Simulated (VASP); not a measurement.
A 71-atom supercell of GaN (wurtzite) holds Ga vacancy in charge state +1. It is relaxed twice: without spin polarisation (0 μB) and with spin polarisation, the total moment held at 2 μB. Higher moments and states with opposed local spins were not tried, so neither state need be the ground state. Computed with PBE GGA, VASP's PBE PAW potentials (set 64) (plane waves; VASP 6.6.1). Run with PREC = Normal, LREAL = Auto, ISYM = 0, NELECT = 284.0, EDIFF = 1E-5, 400 eV cut-off, 1×1×1 Γ-centred mesh, Gaussian smearing of 0.050 eV, potentials Ga N.

The cell is charged, with a uniform compensating background. The supercell is sampled at Γ alone, which is coarse: total energies, pressure and levels can be off, energies of defects by several tenths of an eV.

Q: Which of these two spin states lies lower, and by how much?

A: The state with 2 μB lies lower, by 0.53 eV.

The cell is a supercell with a defect, built from GaN (wurtzite).
